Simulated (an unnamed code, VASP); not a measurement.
**Two plane-wave programs on NbSeS**

```
Nb S Se
1.0
     3.37737    0.00000    0.00000
    -1.68868    2.92489    0.00000
     0.00000    0.00000   23.98542
Nb S Se
2 2 2
Cartesian
  0.0000 0.0000 6.2349
  0.0000 5.8498 12.9576
  0.0000 1.9499 7.7427
  0.0000 3.8999 14.4654
  0.0000 1.9499 4.5000
  0.0000 3.8999 11.2227
```

Alike in both runs: task single point; functional PBE; dispersion D3(BJ); k mesh 12 × 12 × 1; occupations gaussian, width 0.1 eV; no spin polarisation.

|  | VASP | unnamed code |
| --- | --- | --- |
| version | VASP 6.6.1 | unnamed code |
| potentials or method | VASP PAW PBE potentials, release 64 (Nb_sv, S, Se) | scalar-relativistic, plane waves, PAW |
| plane-wave cutoff (eV) | 520 | 420 |
| valence electrons in the cell | 50 | 70 |

The unnamed code gave:

| Item | Value |
| --- | --- |
| gap on the k mesh at the Fermi level (eV) | none |
| rms of the force components (eV/Å) | 0.043 |
| work function, face that differs most (eV) | 5.84 |

Task: Which values does VASP return?

Result: gap on the k mesh at the Fermi level (eV): none; rms of the force components (eV/Å): 0.040; work function, face that differs most (eV): 5.82.

A gap of «none» marks a metal or a gap that the smearing closes. The two sets of potentials don't hold the same shells in valence.

Run times:

- unnamed code: 19 s of wall time on 1 thread of an Intel Xeon Platinum 8259CL (Skylake/Cascade Lake), started by `dft run input.yaml --threads 1 --pin off --max-ram 3072MiB --backend cpu --events-out ev --progress --plain --runs-dir out`.

Each run was timed once on a shared host, so it is rough. A time includes anything else that the run computed. The unnamed code was a development build.
